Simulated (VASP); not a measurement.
Given:

```xyz
2
Lattice="0.0000 2.6004 2.6004 2.6004 0.0000 2.6004 2.6004 2.6004 0.0000" Properties=species:S:1:pos:R:3 pbc="T T T"
Ge     0.0000     0.0000     0.0000
Ge     1.3002     1.3002     1.3002
```

Calculation: LDA (Ceperley-Alder, Perdew-Zunger), VASP's LDA PAW potentials (set 64) (plane waves; VASP 6.6.1). Run with 500 eV cut-off, 9×9×9 Γ-centred mesh, Gaussian smearing of 0.050 eV, potentials Ge_d.

Question: The ions, cell shape and volume at an external pressure of 30.0 GPa are relaxed. Give the cell that the relaxation ends in.

Answer: 
```xyz
2
Lattice="0.0000 2.5980 2.5980 2.5980 0.0000 2.5980 2.5980 2.5980 0.0000" Properties=species:S:1:pos:R:3 pbc="T T T"
Ge     0.0000     0.0000     0.0000
Ge     1.2990     1.2990     1.2990
```
Space group Fd-3m (227), at a tolerance of 0.03 Å.

Question: How do energy and volume change from the first to the last step?

Answer: The energy (σ→0) changes by +9.1 meV/atom and the volume by -0.3 %, in 3 ionic steps.

The compound is Ge in the diamond structure. This run relaxes it under an external pressure of 30 GPa, where real germanium has already left this structure for denser, metallic phases, so the cell is a hypothetical one. Symmetry was kept, so distortions that lower it aren't found.
